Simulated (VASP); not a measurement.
Computed with modified Becke-Johnson potential (mBJ), VASP's PBE PAW potentials (set 64) (plane waves; VASP 6.6.1).

The input files of a VASP run:

**KPOINTS_OPT**
```
k-points along high-symmetry lines
15
Line-mode
Reciprocal
  0.000000   0.000000   0.000000 ! GAMMA
  0.500000   0.500000   0.000000 ! S

  0.000000   0.000000   0.000000 ! GAMMA
  0.000000   0.000000   0.500000 ! Z

  0.000000   0.000000   0.000000 ! GAMMA
  0.500000   0.000000   0.000000 ! X

  0.000000   0.000000   0.000000 ! GAMMA
  0.000000   0.500000   0.000000 ! Y

  0.000000   0.000000   0.000000 ! GAMMA
  0.500000   0.000000   0.500000 ! U

  0.000000   0.000000   0.000000 ! GAMMA
  0.000000   0.500000   0.500000 ! T

  0.500000   0.500000   0.000000 ! S
  0.500000   0.500000   0.500000 ! R

  0.000000   0.000000   0.500000 ! Z
  0.500000   0.500000   0.500000 ! R
```

POSCAR:
```
BaTiO3
1
    4.0874242482     0.0000000000     0.0000000000
    0.0000000000     4.0877104187     0.0000000000
    0.0000000000     0.0000000000     3.9336700346
Ba Ti O
1 1 3
Direct
  0.0000000000   0.0000000000   0.9999890742
  0.5000000000   0.5000000000   0.5097714065
  0.5000000000   0.5000000000   0.9849351215
  0.0000000000   0.5000000000   0.4908860165
  0.5000000000   0.0000000000   0.4907943815
```

**KPOINTS**
```
Regular mesh
0
Gamma
6 6 6
0 0 0
```

### INCAR
```
LREAL = .FALSE.
ALGO = Normal
EDIFF = 1E-6
NELM = 200   # most electronic steps
SIGMA = 0.05
LASPH = .TRUE.
LMIXTAU = .TRUE.
ISMEAR = 0   # Gaussian
SYSTEM = BaTiO3
LCHARG = .FALSE.
PREC = Accurate
LWAVE = .FALSE.
ENCUT = 520   # plane-wave cut-off (eV)
LORBIT = 11
METAGGA = MBJ
LMAXMIX = 4   # l cut-off of mixed one-centre charges
ISIF = 0
```

POTCAR, in this order: Ba_sv Ti_sv O (PBE.64 set). Program: vasp_std. Read from the step before: WAVECAR.

The resulting files:

OSZICAR:
```
...
DAV: 114     0.471124001312E+03    0.59696E+02   -0.11106E+03  3112   0.200E+02    0.860E+00
DAV: 115     0.477462230279E+03    0.63382E+01   -0.17740E+02  3352   0.818E+01    0.421E+00
DAV: 116    -0.171113345547E+04   -0.21886E+04   -0.20443E+04  4544   0.140E+03    0.414E+01
DAV: 117     0.418066067298E+03    0.21292E+04   -0.44171E+03  3520   0.618E+02    0.209E+01
DAV: 118     0.392118767708E+03   -0.25947E+02   -0.90229E+02  3480   0.164E+02    0.158E+01
DAV: 119     0.488276675301E+03    0.96158E+02   -0.76541E+02  3752   0.141E+02    0.544E+00
DAV: 120     0.461039854638E+03   -0.27237E+02   -0.18482E+02  4072   0.115E+02    0.707E+00
DAV: 121     0.479153749065E+03    0.18114E+02   -0.19034E+02  3712   0.875E+01    0.380E+00
DAV: 122     0.479005469020E+03   -0.14828E+00   -0.15008E+01  3664   0.477E+01    0.369E+00
DAV: 123     0.478916851289E+03   -0.88618E-01   -0.17148E+00  3920   0.124E+01    0.375E+00
DAV: 124     0.478988540643E+03    0.71689E-01   -0.28762E+00  3224   0.321E+01    0.377E+00
DAV: 125     0.431152583049E+03   -0.47836E+02   -0.54922E+02  4288   0.182E+02    0.125E+01
DAV: 126     0.483637311459E+03    0.52485E+02   -0.71788E+02  3528   0.230E+02    0.449E+00
DAV: 127     0.479513365390E+03   -0.41239E+01   -0.48155E+01  3192   0.473E+01    0.339E+00
DAV: 128     0.479627418287E+03    0.11405E+00   -0.85900E+00  3392   0.386E+01    0.344E+00
DAV: 129     0.387780045176E+03   -0.91847E+02   -0.89583E+02  5360   0.203E+02    0.194E+01
DAV: 130     0.497683495009E+03    0.10990E+03   -0.12736E+03  3448   0.741E+02    0.556E+00
DAV: 131     0.477935005845E+03   -0.19748E+02   -0.23386E+02  3272   0.115E+02    0.392E+00
DAV: 132     0.463914134514E+03   -0.14021E+02   -0.18318E+02  4000   0.106E+02    0.620E+00
DAV: 133     0.478557259681E+03    0.14643E+02   -0.99804E+01  3864   0.610E+01    0.347E+00
DAV: 134     0.476323354134E+03   -0.22339E+01   -0.49769E+01  3224   0.579E+01    0.407E+00
DAV: 135     0.472328320474E+03   -0.39950E+01   -0.87305E+01  3736   0.724E+01    0.462E+00
DAV: 136     0.479327626482E+03    0.69993E+01   -0.55708E+01  3144   0.475E+01    0.326E+00
DAV: 137     0.296863018923E+03   -0.18246E+03   -0.17777E+03  5160   0.309E+02    0.251E+01
DAV: 138     0.488307285123E+03    0.19144E+03   -0.10751E+03  4000   0.239E+02    0.496E+00
DAV: 139     0.450266761676E+03   -0.38041E+02   -0.39603E+02  3544   0.197E+02    0.870E+00
DAV: 140     0.485677684322E+03    0.35411E+02   -0.31298E+02  3680   0.108E+02    0.306E+00
DAV: 141     0.476891093652E+03   -0.87866E+01   -0.73936E+01  3320   0.458E+01    0.372E+00
DAV: 142     0.479407510253E+03    0.25164E+01   -0.24304E+01  3696   0.355E+01    0.326E+00
DAV: 143     0.472274779428E+03   -0.71327E+01   -0.69473E+01  3840   0.679E+01    0.470E+00
DAV: 144     0.470796951419E+03   -0.14778E+01   -0.21403E+01  3440   0.338E+01    0.478E+00
DAV: 145     0.461453402109E+03   -0.93435E+01   -0.28864E+02  4376   0.138E+02    0.645E+00
DAV: 146     0.474254819351E+03    0.12801E+02   -0.19008E+02  3088   0.101E+02    0.462E+00
DAV: 147     0.477746495251E+03    0.34917E+01   -0.93538E+01  3096   0.707E+01    0.367E+00
DAV: 148     0.478466434726E+03    0.71994E+00   -0.17234E+01  3104   0.359E+01    0.330E+00
DAV: 149     0.465922416441E+03   -0.12544E+02   -0.14363E+02  3616   0.985E+01    0.578E+00
DAV: 150     0.479178848540E+03    0.13256E+02   -0.10368E+02  3096   0.587E+01    0.307E+00
DAV: 151     0.476893720704E+03   -0.22851E+01   -0.11598E+01  3088   0.267E+01    0.371E+00
DAV: 152     0.474394000824E+03   -0.24997E+01   -0.26864E+01  3864   0.391E+01    0.397E+00
DAV: 153     0.478667289005E+03    0.42733E+01   -0.34398E+01  3144   0.394E+01    0.315E+00
DAV: 154     0.472967709814E+03   -0.56996E+01   -0.44346E+01  3088   0.551E+01    0.471E+00
DAV: 155     0.478744218164E+03    0.57765E+01   -0.42513E+01  3080   0.436E+01    0.315E+00
DAV: 156     0.464807953591E+03   -0.13936E+02   -0.12840E+02  3616   0.933E+01    0.589E+00
DAV: 157     0.476817192140E+03    0.12009E+02   -0.13167E+02  4080   0.718E+01    0.372E+00
DAV: 158     0.295439886855E+03   -0.18138E+03   -0.16912E+03  4936   0.295E+02    0.228E+01
DAV: 159     0.446653496748E+03    0.15121E+03   -0.24070E+03  3784   0.398E+02    0.118E+01
DAV: 160     0.483601391686E+03    0.36948E+02   -0.59245E+02  3464   0.161E+02    0.437E+00
DAV: 161     0.480186661805E+03   -0.34147E+01   -0.86898E+01  4016   0.739E+01    0.307E+00
DAV: 162     0.400340690378E+03   -0.79846E+02   -0.83699E+02  4096   0.238E+02    0.171E+01
DAV: 163     0.498260283414E+03    0.97920E+02   -0.10845E+03  3776   0.457E+02    0.437E+00
DAV: 164     0.480550213629E+03   -0.17710E+02   -0.18992E+02  4432   0.113E+02    0.361E+00
DAV: 165     0.480436033353E+03   -0.11418E+00   -0.16991E+01  3520   0.333E+01    0.317E+00
DAV: 166     0.476883331253E+03   -0.35527E+01   -0.37872E+01  3128   0.617E+01    0.427E+00
DAV: 167     0.480536585683E+03    0.36533E+01   -0.42019E+01  3216   0.889E+01    0.387E+00
DAV: 168     0.482124708708E+03    0.15881E+01   -0.13900E+01  3152   0.410E+01    0.337E+00
DAV: 169     0.479757218679E+03   -0.23675E+01   -0.36228E+01  3096   0.133E+02    0.450E+00
DAV: 170     0.477461569228E+03   -0.22956E+01   -0.18155E+01  3824   0.454E+01    0.490E+00
DAV: 171     0.477851292121E+03    0.38972E+00   -0.16545E+01  3128   0.454E+01    0.448E+00
DAV: 172     0.479271228138E+03    0.14199E+01   -0.41623E+01  3168   0.638E+01    0.416E+00
DAV: 173     0.481196754837E+03    0.19255E+01   -0.31348E+01  3088   0.466E+01    0.337E+00
DAV: 174     0.482425416684E+03    0.12287E+01   -0.14800E+01  3080   0.353E+01    0.305E+00
DAV: 175     0.482254911272E+03   -0.17051E+00   -0.68522E+00  3104   0.253E+01    0.336E+00
DAV: 176     0.481783723148E+03   -0.47119E+00   -0.49655E+00  3752   0.230E+01    0.329E+00
DAV: 177     0.459170709499E+03   -0.22613E+02   -0.18622E+02  4896   0.129E+02    0.676E+00
DAV: 178     0.482188678255E+03    0.23018E+02   -0.20698E+02  3336   0.828E+01    0.342E+00
DAV: 179     0.481359997691E+03   -0.82868E+00   -0.76144E+01  3288   0.455E+02    0.320E+00
DAV: 180     0.480371782229E+03   -0.98822E+00   -0.79072E+00  3952   0.475E+01    0.309E+00
DAV: 181     0.434991768650E+03   -0.45380E+02   -0.34447E+02  5672   0.118E+02    0.117E+01
DAV: 182     0.421322907340E+03   -0.13669E+02   -0.13407E+03  3440   0.270E+02    0.136E+01
DAV: 183     0.486173063125E+03    0.64850E+02   -0.73432E+02  3112   0.155E+02    0.293E+00
DAV: 184     0.481546917121E+03   -0.46261E+01   -0.61177E+01  3768   0.505E+01    0.245E+00
DAV: 185     0.471960553199E+03   -0.95864E+01   -0.86284E+01  3464   0.716E+01    0.485E+00
DAV: 186     0.472370578997E+03    0.41003E+00   -0.61533E+01  3096   0.584E+01    0.482E+00
DAV: 187     0.480991639008E+03    0.86211E+01   -0.77642E+01  3072   0.589E+01    0.284E+00
DAV: 188     0.475806725048E+03   -0.51849E+01   -0.58563E+01  3072   0.644E+01    0.470E+00
DAV: 189     0.466701918923E+03   -0.91048E+01   -0.20319E+02  3848   0.108E+02    0.580E+00
DAV: 190     0.480979796010E+03    0.14278E+02   -0.13082E+02  3152   0.696E+01    0.374E+00
DAV: 191     0.475784924773E+03   -0.51949E+01   -0.52015E+01  3072   0.606E+01    0.451E+00
DAV: 192     0.480360418619E+03    0.45755E+01   -0.20005E+01  3072   0.331E+01    0.356E+00
DAV: 193     0.475325266932E+03   -0.50352E+01   -0.70444E+01  3128   0.708E+01    0.440E+00
DAV: 194     0.480578510764E+03    0.52532E+01   -0.45563E+01  3072   0.518E+01    0.379E+00
DAV: 195     0.479878699019E+03   -0.69981E+00   -0.12505E+01  3072   0.294E+01    0.373E+00
DAV: 196     0.480479849937E+03    0.60115E+00   -0.18561E+01  3208   0.733E+01    0.347E+00
DAV: 197     0.477662407038E+03   -0.28174E+01   -0.26741E+01  3072   0.432E+01    0.421E+00
DAV: 198     0.477148917310E+03   -0.51349E+00   -0.23089E+01  3072   0.386E+01    0.417E+00
DAV: 199     0.475775577996E+03   -0.13733E+01   -0.19768E+01  3072   0.382E+01    0.425E+00
DAV: 200     0.366046768496E+03   -0.10973E+03   -0.99937E+02  5248   0.246E+02
   1 F= 0.36604677E+03 E0= 0.36604677E+03  d E =-.569316E-17
       N       E                     dE             ncg
       N       E                     dE             ncg
```

**OUTCAR**
```
------------------------ aborting loop EDIFF was not reached (unconverged)  ----------------------------
  volume of cell :       65.72
      direct lattice vectors                 reciprocal lattice vectors
     4.087424248  0.000000000  0.000000000     0.244652852  0.000000000  0.000000000
     0.000000000  4.087710419  0.000000000     0.000000000  0.244635725  0.000000000
     0.000000000  0.000000000  3.933670035     0.000000000  0.000000000  0.254215527
 POSITION                                       TOTAL-FORCE (eV/Angst)
 -----------------------------------------------------------------------------------
      0.00000      0.00000      3.93363         0.000000      0.000000    141.623868
      2.04371      2.04386      2.00527         0.000000      0.000000    -34.823494
      2.04371      2.04386      3.87441         0.000000      0.000000    -34.880910
      0.00000      2.04386      1.93098         0.000000      0.000000    -36.074978
      2.04371      0.00000      1.93062         0.000000      0.000000    -35.844487
 -----------------------------------------------------------------------------------
    total drift:                                0.000000      0.000000    175.642962
  FREE ENERGIE OF THE ION-ELECTRON SYSTEM (eV)
  ---------------------------------------------------
  free  energy   TOTEN  =       366.0467684961 eV

  energy  without entropy=      366.0467684961  energy(sigma->0) =      366.04676850

     CMBJ =    1.0000

     CMBJA=   -0.0120

     CMBJB=    1.0230

     CMBJE=    0.5000

    CMBJ =    2.0000

 total charge

# of ion       s       p       d       tot
------------------------------------------
    1        2.733   6.637   0.367   9.737
    2        2.204   6.206   1.281   9.692
    3        1.735   3.832   0.000   5.567
    4        1.729   3.786   0.000   5.515
    5        1.724   3.752   0.000   5.476
--------------------------------------------------
tot         10.126  24.214   1.648  35.988
```
(Selected blocks of OUTCAR.)

stdout:
```
...
DAV: 186     0.472370578997E+03    0.41003E+00   -0.61533E+01  3096   0.584E+01    0.482E+00
DAV: 187     0.480991639008E+03    0.86211E+01   -0.77642E+01  3072   0.589E+01    0.284E+00
DAV: 188     0.475806725048E+03   -0.51849E+01   -0.58563E+01  3072   0.644E+01    0.470E+00
DAV: 189     0.466701918923E+03   -0.91048E+01   -0.20319E+02  3848   0.108E+02    0.580E+00
DAV: 190     0.480979796010E+03    0.14278E+02   -0.13082E+02  3152   0.696E+01    0.374E+00
DAV: 191     0.475784924773E+03   -0.51949E+01   -0.52015E+01  3072   0.606E+01    0.451E+00
DAV: 192     0.480360418619E+03    0.45755E+01   -0.20005E+01  3072   0.331E+01    0.356E+00
DAV: 193     0.475325266932E+03   -0.50352E+01   -0.70444E+01  3128   0.708E+01    0.440E+00
DAV: 194     0.480578510764E+03    0.52532E+01   -0.45563E+01  3072   0.518E+01    0.379E+00
DAV: 195     0.479878699019E+03   -0.69981E+00   -0.12505E+01  3072   0.294E+01    0.373E+00
DAV: 196     0.480479849937E+03    0.60115E+00   -0.18561E+01  3208   0.733E+01    0.347E+00
DAV: 197     0.477662407038E+03   -0.28174E+01   -0.26741E+01  3072   0.432E+01    0.421E+00
DAV: 198     0.477148917310E+03   -0.51349E+00   -0.23089E+01  3072   0.386E+01    0.417E+00
DAV: 199     0.475775577996E+03   -0.13733E+01   -0.19768E+01  3072   0.382E+01    0.425E+00
DAV: 200     0.366046768496E+03   -0.10973E+03   -0.99937E+02  5248   0.246E+02

 -----------------------------------------------------------------------------
|                                                                             |
|           W    W    AA    RRRRR   N    N  II  N    N   GGGG   !!!           |
|           W    W   A  A   R    R  NN   N  II  NN   N  G    G  !!!           |
|           W    W  A    A  R    R  N N  N  II  N N  N  G       !!!           |
|           W WW W  AAAAAA  RRRRR   N  N N  II  N  N N  G  GGG   !            |
|           WW  WW  A    A  R   R   N   NN  II  N   NN  G    G                |
|           W    W  A    A  R    R  N    N  II  N    N   GGGG   !!!           |
|                                                                             |
|     The electronic self-consistency was not achieved in the given           |
|     number of steps (NELM). The forces and other quantities evaluated       |
|     might not be reliable so examine the results carefully. If you find     |
|     spurious results, we suggest increasing NELM, if you were close to      |
|     convergence or switching to a different ALGO or adjusting the           |
|     density mixing parameters otherwise.                                    |
|                                                                             |
 -----------------------------------------------------------------------------

   1 F= 0.36604677E+03 E0= 0.36604677E+03  d E =-.569316E-17
 Start KPOINTS_OPT (optional k-point list driver)
k-point batch [1-64\120]
       N       E                     dE             ncg
k-point batch [65-120\120]
       N       E                     dE             ncg
```

Convergence was not reached.

mBJ is a potential without an energy functional, so its total energies and forces have no meaning. As this run did not converge, its levels can't be trusted either.

The compound is BaTiO3 in the tetragonal perovskite structure. This cell is periodic in all directions, without vacuum, and stands for a film held at an in-plane strain of +3 % and +3 %.
